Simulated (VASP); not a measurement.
# A VASP study of CrPbO3 (PBEsol + U): structure first, properties next, part 2 of 9

What structure and properties does PBEsol + U give CrPbO3, and how near are they to the measured ones? The start is a computed cell from the Materials Project.

VASP 6.6.1, plane waves and PAW; the level of theory is named at each step.

Still holding for the runs below: The k-mesh is coarse for a metal.

So far, largest spin moment in the PAW sphere (μB): step 2 (magnetic order: ferromagnetic) 2.52.

### Step 3. Magnetic order: antiferromagnetic, q = (0, 0, 1/2)

This step: PBEsol, DFT+U (Cr d 4 eV), spin-polarised from an antiferromagnetic start; plane waves and PAW (Cr_pv, Pb_d, O) (VASP 6.6.1).

System of this step: CrPbO3. Symmetry: Pm-3m, No. 221, cubic system. Conventional cell: a = 3.917 Å, b = 3.917 Å, c = 3.917 Å, α = 90.00°, β = 90.00°, γ = 90.00°. Cr has 6 O at 1.96 Å nearest. Pb has 12 O at 2.77 Å nearest. Nearest to O lie 2 Cr at 1.96 Å and 4 Pb at 2.77 Å. Nearest to O lie 2 Cr at 1.96 Å and 4 Pb at 2.77 Å. Farther neighbours and most contacts between anions are not listed.

Next, a pattern with opposite moments, which needs a doubled cell; q is given in the reciprocal vectors of the primitive cell.

INCAR reads:

```
SYSTEM = CrPbO3
PREC = Accurate
ENCUT = 520
EDIFF = 1E-06
NELM = 100
ISMEAR = 0
SIGMA = 0.05
LREAL = .FALSE.
ALGO = Normal
GGA = PS
NBANDS = 59
ISPIN = 2
MAGMOM = 3 -3 0 0 0 0 0 0 0 0
LDAU = .TRUE.
LDAUTYPE = 2
LDAUL = 2 -1 -1
LDAUU = 4 0 0
LDAUJ = 0 0 0
LDAUPRINT = 1
LASPH = .TRUE.
LMAXMIX = 4
LORBIT = 11
LWAVE = .FALSE.
LCHARG = .FALSE.
KPAR = 8
ISIF = 2
```

POSCAR reads:

```
CrPbO3
1.0
    3.9170570000      0.0000000000      0.0000000000
    0.0000000000      3.9170570000      0.0000000000
    0.0000000000      0.0000000000      7.8341140000
Cr Pb O
2 2 6
Direct
    0.0000000000      0.0000000000      0.0000000000
    0.0000000000      0.0000000000      0.5000000000
    0.5000000000      0.5000000000      0.2500000000
    0.5000000000      0.5000000000      0.7500000000
    0.0000000000      0.0000000000      0.2500000000
    0.0000000000      0.0000000000      0.7500000000
    0.0000000000      0.5000000000      0.0000000000
    0.0000000000      0.5000000000      0.5000000000
    0.5000000000      0.0000000000      0.0000000000
    0.5000000000      0.0000000000      0.5000000000
```

KPOINTS reads:

```
Automatic mesh
0
Gamma
6 6 3
0 0 0
```

PAW data sets: Cr_pv, Pb_d and O (PBE family, release 64).

Run with:

```sh
mpirun -np 8 vasp_std
```

Log:

```text
[banner, memory and clock lines left out]
running    8 mpi-ranks, on    1 nodes
 distrk:  each k-point on    1 cores,    8 groups
 distr:  one band on    1 cores,    1 groups

 POSCAR found type information on POSCAR CrPbO
 POSCAR found :  3 types and      10 ions
 [... a notice as in an earlier step ...]

 [... a notice as in an earlier step ...]

 LDA part: xc-table for (Slater+PW92), standard interpolation
 POSCAR, INCAR and KPOINTS ok, starting setup
 FFT: planning ... GRIDC
 FFT: planning ... GRID_SOFT
 FFT: planning ... GRID
 WAVECAR not read
 entering main loop
       N       E                     dE             d eps       ncg     rms          rms(c)
DAV:   1     0.126709040596E+04    0.12671E+04   -0.43908E+04  4728   0.182E+03
DAV:   2     0.127312690346E+03   -0.11398E+04   -0.10620E+04  5016   0.538E+02
DAV:   3    -0.719999408467E+02   -0.19931E+03   -0.18669E+03  5627   0.228E+02
DAV:   4    -0.863482105938E+02   -0.14348E+02   -0.14116E+02  5797   0.630E+01
DAV:   5    -0.869046801814E+02   -0.55647E+00   -0.55500E+00  5874   0.131E+01    0.402E+01
DAV:   6    -0.795212657352E+02    0.73834E+01   -0.17633E+02  5975   0.694E+01    0.517E+01
DAV:   7    -0.704970127888E+02    0.90243E+01   -0.95409E+01  4881   0.787E+01    0.176E+01
DAV:   8    -0.687567125734E+02    0.17403E+01   -0.83853E+00  5116   0.169E+01    0.692E+00
DAV:   9    -0.684767610055E+02    0.27995E+00   -0.16162E+00  6462   0.884E+00    0.446E+00
DAV:  10    -0.685573865371E+02   -0.80626E-01   -0.44825E-01  6130   0.344E+00    0.300E+00
DAV:  11    -0.685669777290E+02   -0.95912E-02   -0.87248E-02  6075   0.141E+00    0.166E+00
DAV:  12    -0.685597418477E+02    0.72359E-02   -0.35627E-02  6109   0.140E+00    0.688E-01
DAV:  13    -0.685583932175E+02    0.13486E-02   -0.12196E-02  5528   0.837E-01    0.259E-01
DAV:  14    -0.685594642016E+02   -0.10710E-02   -0.52279E-03  6010   0.386E-01    0.272E-01
DAV:  15    -0.685594689483E+02   -0.47467E-05   -0.10857E-03  5687   0.255E-01    0.168E-01
DAV:  16    -0.685595748410E+02   -0.10589E-03   -0.40852E-04  6332   0.134E-01    0.982E-02
DAV:  17    -0.685596479132E+02   -0.73072E-04   -0.27176E-04  6532   0.781E-02    0.841E-02
DAV:  18    -0.685596711511E+02   -0.23238E-04   -0.66781E-05  6975   0.463E-02    0.674E-02
DAV:  19    -0.685596927516E+02   -0.21601E-04   -0.65105E-05  7078   0.414E-02    0.531E-02
DAV:  20    -0.685597310089E+02   -0.38257E-04   -0.56281E-04  6368   0.119E-01    0.277E-02
DAV:  21    -0.685597377046E+02   -0.66957E-05   -0.61877E-05  5375   0.444E-02    0.171E-02
DAV:  22    -0.685597413949E+02   -0.36903E-05   -0.17566E-05  5538   0.242E-02    0.107E-02
DAV:  23    -0.685597439193E+02   -0.25244E-05   -0.17387E-05  6106   0.203E-02    0.571E-03
DAV:  24    -0.685597451806E+02   -0.12612E-05   -0.19957E-05  5986   0.210E-02    0.253E-03
DAV:  25    -0.685597456247E+02   -0.44417E-06   -0.31800E-06  4353   0.845E-03
   1 F= -.68559746E+02 E0= -.68555211E+02  d E =-.906912E-02  mag=    -0.0000
```

The job ended after 88 s (8 MPI ranks of AMD EPYC 7R43, shared host; peak memory 3 GiB).

Parts of OUTCAR (step 3):

```text
  LATTYP: Found a simple tetragonal cell.
 ALAT       =     3.9170570000
 C/A-ratio  =     2.0000000000

 Subroutine GETGRP returns: Found 16 space group operations
 (whereof 16 operations were pure point group operations)

The static configuration has the point symmetry D_4h.

 Found     20 irreducible k-points:

   k-points           NKPTS =     20   k-points in BZ     NKDIM =     20   number of bands    NBANDS=     59

   dimension x,y,z NGX =    30 NGY =   30 NGZ =   60
   dimension x,y,z NGXF=    60 NGYF=   60 NGZF=  120

   ENCUT  =  520.0 eV  38.22 Ry    6.18 a.u.   7.28  7.28 14.57*2*pi/ulx,y,z

   NELECT =      88.0000    total number of electrons

atom =   1  type =  1  l = 2

 onsite density matrix

spin component  1

  0.7061  0.0000 -0.0000 -0.0000  0.0000
  0.0000  0.9041  0.0000 -0.0000 -0.0000
 -0.0000  0.0000  0.3442 -0.0000 -0.0000
 -0.0000 -0.0000 -0.0000  0.9041 -0.0000
  0.0000 -0.0000 -0.0000 -0.0000  0.3436

spin component  2

  0.0788 -0.0000 -0.0000  0.0000 -0.0000
 -0.0000  0.0848 -0.0000  0.0000  0.0000
 -0.0000 -0.0000  0.2518  0.0000  0.0000
  0.0000  0.0000  0.0000  0.0848  0.0000
 -0.0000  0.0000  0.0000  0.0000  0.2592

 occupancies and eigenvectors

  o =  0.0788  v =  0.0000  0.0000  0.0000  0.0000  0.0000  1.0000  0.0000  0.0000 -0.0000  0.0000      0.0000  0.0000  0.0000  0.0000  0.0000  0.0000  0.0000  0.0000  0.0000  0.0000
  o =  0.0848  v =  0.0000  0.0000  0.0000  0.0000  0.0000  0.0000 -0.0047  0.0000  1.0000  0.0000      0.0000  0.0000  0.0000  0.0000  0.0000  0.0000  0.0000  0.0000  0.0000  0.0000
  o =  0.0848  v =  0.0000  0.0000  0.0000  0.0000  0.0000 -0.0000  1.0000  0.0000  0.0047  0.0000      0.0000  0.0000  0.0000  0.0000  0.0000  0.0000  0.0000  0.0000  0.0000  0.0000
  o =  0.2518  v =  0.0000  0.0000  0.0000  0.0000  0.0000  0.0000 -0.0000 -1.0000 -0.0000  0.0000      0.0000  0.0000  0.0000  0.0000  0.0000  0.0000  0.0000  0.0000  0.0000  0.0000
  o =  0.2592  v =  0.0000  0.0000  0.0000  0.0000  0.0000 -0.0000 -0.0000  0.0000 -0.0000  1.0000      0.0000  0.0000  0.0000  0.0000  0.0000  0.0000  0.0000  0.0000  0.0000  0.0000
  o =  0.3436  v =  0.0000  0.0000 -0.0000  0.0000 -1.0000  0.0000  0.0000  0.0000  0.0000  0.0000      0.0000  0.0000  0.0000  0.0000  0.0000  0.0000  0.0000  0.0000  0.0000  0.0000
  o =  0.3442  v =  0.0000  0.0000 -1.0000  0.0000  0.0000  0.0000  0.0000  0.0000  0.0000  0.0000      0.0000  0.0000  0.0000  0.0000  0.0000  0.0000  0.0000  0.0000  0.0000  0.0000
  o =  0.7061  v =  1.0000  0.0000  0.0000  0.0000  0.0000  0.0000  0.0000  0.0000  0.0000  0.0000      0.0000  0.0000  0.0000  0.0000  0.0000  0.0000  0.0000  0.0000  0.0000  0.0000
  o =  0.9041  v =  0.0000  0.1436 -0.0000 -0.9896 -0.0000  0.0000  0.0000  0.0000  0.0000  0.0000      0.0000  0.0000  0.0000  0.0000  0.0000  0.0000  0.0000  0.0000  0.0000  0.0000
  o =  0.9041  v =  0.0000 -0.9896 -0.0000 -0.1436 -0.0000  0.0000  0.0000  0.0000  0.0000  0.0000      0.0000  0.0000  0.0000  0.0000  0.0000  0.0000  0.0000  0.0000  0.0000  0.0000

atom =   2  type =  1  l = 2

 onsite density matrix

spin component  1

  0.0788 -0.0000 -0.0000  0.0000  0.0000
 -0.0000  0.0848 -0.0000 -0.0000  0.0000
 -0.0000 -0.0000  0.2518 -0.0000  0.0000
  0.0000 -0.0000 -0.0000  0.0848 -0.0000
  0.0000  0.0000  0.0000 -0.0000  0.2592

spin component  2

  0.7061  0.0000 -0.0000 -0.0000 -0.0000
  0.0000  0.9041  0.0000  0.0000  0.0000
 -0.0000  0.0000  0.3442 -0.0000 -0.0000
 -0.0000  0.0000 -0.0000  0.9041 -0.0000
 -0.0000  0.0000 -0.0000 -0.0000  0.3436

 occupancies and eigenvectors

  o =  0.0788  v =  1.0000  0.0000  0.0000 -0.0000 -0.0000  0.0000  0.0000  0.0000  0.0000  0.0000      0.0000  0.0000  0.0000  0.0000  0.0000  0.0000  0.0000  0.0000  0.0000  0.0000
  o =  0.0848  v =  0.0000  0.0118 -0.0000  0.9999 -0.0000  0.0000  0.0000  0.0000  0.0000  0.0000      0.0000  0.0000  0.0000  0.0000  0.0000  0.0000  0.0000  0.0000  0.0000  0.0000
  o =  0.0848  v =  0.0000 -0.9999  0.0000  0.0118  0.0000  0.0000  0.0000  0.0000  0.0000  0.0000      0.0000  0.0000  0.0000  0.0000  0.0000  0.0000  0.0000  0.0000  0.0000  0.0000
  o =  0.2518  v = -0.0000  0.0000  1.0000  0.0000  0.0000  0.0000  0.0000  0.0000  0.0000  0.0000      0.0000  0.0000  0.0000  0.0000  0.0000  0.0000  0.0000  0.0000  0.0000  0.0000
  o =  0.2592  v =  0.0000  0.0000 -0.0000  0.0000  1.0000  0.0000  0.0000  0.0000  0.0000  0.0000      0.0000  0.0000  0.0000  0.0000  0.0000  0.0000  0.0000  0.0000  0.0000  0.0000
  o =  0.3436  v =  0.0000  0.0000  0.0000  0.0000  0.0000  0.0000  0.0000 -0.0000  0.0000  1.0000      0.0000  0.0000  0.0000  0.0000  0.0000  0.0000  0.0000  0.0000  0.0000  0.0000
  o =  0.3442  v =  0.0000  0.0000  0.0000  0.0000  0.0000  0.0000  0.0000 -1.0000  0.0000 -0.0000      0.0000  0.0000  0.0000  0.0000  0.0000  0.0000  0.0000  0.0000  0.0000  0.0000
  o =  0.7061  v =  0.0000  0.0000  0.0000  0.0000  0.0000  1.0000  0.0000  0.0000  0.0000  0.0000      0.0000  0.0000  0.0000  0.0000  0.0000  0.0000  0.0000  0.0000  0.0000  0.0000
  o =  0.9041  v =  0.0000  0.0000  0.0000  0.0000  0.0000  0.0000 -0.0611 -0.0000  0.9981  0.0000      0.0000  0.0000  0.0000  0.0000  0.0000  0.0000  0.0000  0.0000  0.0000  0.0000
  o =  0.9041  v =  0.0000  0.0000  0.0000  0.0000  0.0000  0.0000 -0.9981  0.0000 -0.0611 -0.0000      0.0000  0.0000  0.0000  0.0000  0.0000  0.0000  0.0000  0.0000  0.0000  0.0000

 E-fermi :   5.9945

 spin component 1
 k-point     1 :       0.0000    0.0000    0.0000
  band No.  band energies     occupation
    ...
     40       4.8217      1.00000
     41       4.8217      1.00000
     42       4.9493      1.00000
     43       4.9493      1.00000
     44       4.9620      1.00000
     45       6.0486      0.06286
     46       7.2460      0.00000
     47       8.1072      0.00000
     48       8.7021      0.00000
     49       8.7863      0.00000
    ...

 k-point     2 :       0.1667    0.0000    0.0000
  band No.  band energies     occupation
    ...
     40       4.8499      1.00000
     41       4.8747      1.00000
     42       4.8774      1.00000
     43       5.1877      1.00000
     44       5.3479      1.00000
     45       6.0110      0.31985
     46       7.6625      0.00000
     47       8.5036      0.00000
     48       9.0446      0.00000
     49       9.3655      0.00000
    ...

 k-point     3 :       0.3333    0.0000    0.0000
  band No.  band energies     occupation
    ...
     40       4.9869      1.00000
     41       5.0046      1.00000
     42       5.2987      1.00000
     43       5.5280      1.00000
     44       5.9453      0.91773
     45       6.2057      0.00000
     46       7.8113      0.00000
     47       9.1751      0.00000
     48       9.6700      0.00000
     49       9.7570      0.00000
    ...

 k-point     4 :       0.5000    0.0000    0.0000
  band No.  band energies     occupation
    ...
     38       4.3144      1.00000
     39       5.0217      1.00000
     40       5.0699      1.00000
     41       5.0744      1.00000
     42       5.7927      1.00000
     43       6.0988      0.00159
     44       6.1887      0.00000
     45       6.3198      0.00000
     46       7.8309      0.00000
     47       8.8022      0.00000
    ...

  Total       -6.8169248     -6.8169248     -3.8072056      0.0000000      0.0000000      0.0000000
  in kB      -90.8634904    -90.8634904    -50.7466345      0.0000000      0.0000000      0.0000000
  external PRESSURE =     -77.4912051 kB  Pullay stress =       0.0000000 kB

  energy-cutoff  :      520.00
  volume of cell :      120.20
      direct lattice vectors                 reciprocal lattice vectors
     3.917057000  0.000000000  0.000000000     0.255293706  0.000000000  0.000000000
     0.000000000  3.917057000  0.000000000     0.000000000  0.255293706  0.000000000
     0.000000000  0.000000000  7.834114000     0.000000000  0.000000000  0.127646853

 POSITION                                       TOTAL-FORCE (eV/Angst)
 -----------------------------------------------------------------------------------
      0.00000      0.00000      0.00000        -0.000000     -0.000000      0.000000
      0.00000      0.00000      3.91706        -0.000000     -0.000000      0.000000
      1.95853      1.95853      1.95853         0.000000     -0.000000      0.000000
      1.95853      1.95853      5.87559         0.000000     -0.000000      0.000000
      0.00000      0.00000      1.95853         0.000000      0.000000      0.000000
      0.00000      0.00000      5.87559         0.000000      0.000000     -0.000000
      0.00000      1.95853      0.00000         0.000000      0.000000      0.000000
      0.00000      1.95853      3.91706         0.000000      0.000000      0.000000
      1.95853      0.00000      0.00000         0.000000      0.000000      0.000000
      1.95853      0.00000      3.91706         0.000000      0.000000      0.000000
 -----------------------------------------------------------------------------------
    total drift:                                0.000000      0.000000      0.000000

  FREE ENERGIE OF THE ION-ELECTRON SYSTEM (eV)
  ---------------------------------------------------
  free  energy   TOTEN  =       -68.5597456247 eV

  energy  without entropy=      -68.5506765091  energy(sigma->0) =      -68.55521107

 total charge
# of ion       s       p       d       tot
------------------------------------------
    1        0.322   6.398   3.928  10.648
    2        0.322   6.398   3.928  10.648
    3        1.458   0.372   9.864  11.694
    4        1.458   0.372   9.864  11.694
    5        1.564   3.400   0.000   4.965
    6        1.564   3.400   0.000   4.965
    7        1.566   3.394   0.000   4.960
    8        1.566   3.394   0.000   4.960
    9        1.566   3.394   0.000   4.960
   10        1.566   3.394   0.000   4.960
--------------------------------------------------
tot         12.953  33.916  27.584  74.453

 magnetization (x)
# of ion       s       p       d       tot
------------------------------------------
    1        0.013   0.024   2.439   2.475
    2       -0.013  -0.024  -2.439  -2.475
    3        0.000   0.000   0.000   0.000
    4        0.000   0.000   0.000   0.000
    5        0.000   0.000   0.000   0.000
    6        0.000   0.000   0.000   0.000
    7       -0.004  -0.114   0.000  -0.119
    8        0.004   0.114   0.000   0.119
    9       -0.004  -0.114   0.000  -0.119
   10        0.004   0.114   0.000   0.119
--------------------------------------------------
tot          0.000   0.000   0.000   0.000

[... 6 further parts left out ...]
```

At this level the cell is under a tension of 7.7 GPa, so at these settings it is away from equilibrium.

Numbers from this step:

- electronic steps: 25
- electrons: 88
- bands: 59
- symmetry operations: 16
- free energy (TOTEN): -68.5597 eV
- energy at zero smearing: -68.5552 eV
- Fermi energy: 5.995 eV
- pressure: -7.749 GPa

Spin moment in the PAW sphere by atom:

| atom | spin moment in the PAW sphere (μB) |
| --- | --- |
| Cr1 | 2.48 |
| Cr2 | -2.48 |
| Pb3 | 0.00 |
| Pb4 | 0.00 |
| O5 | 0.00 |
| O6 | 0.00 |
| O7 | -0.12 |
| O8 | 0.12 |
| O9 | -0.12 |
| O10 | 0.12 |

The energy lies +12.4 meV an atom from the first pattern. The run ends antiferromagnetic with a largest moment of 2.48 μB, and the mesh shows no gap.

[end of part 2 of 9]

[Lines on the potential files, build, host, timing and source positions are cut from VASP's logs without a mark.]

[Logs are printed without paths, hosts, clocks, repeated set-up lines and the standing remarks that a program may print on its own settings, such as how far it seeks lower states.]

[Hosts, paths, dates, database ids (printed as entryN), source tags and the programs' standing remarks are cut or masked in the printed files.]

[A measured line is paired with the nearest computed mode of its activity, which favours agreement.]

[In band tables of VASP the shares of atoms and orbitals are scaled to a sum of 1 inside the atoms' spheres.]
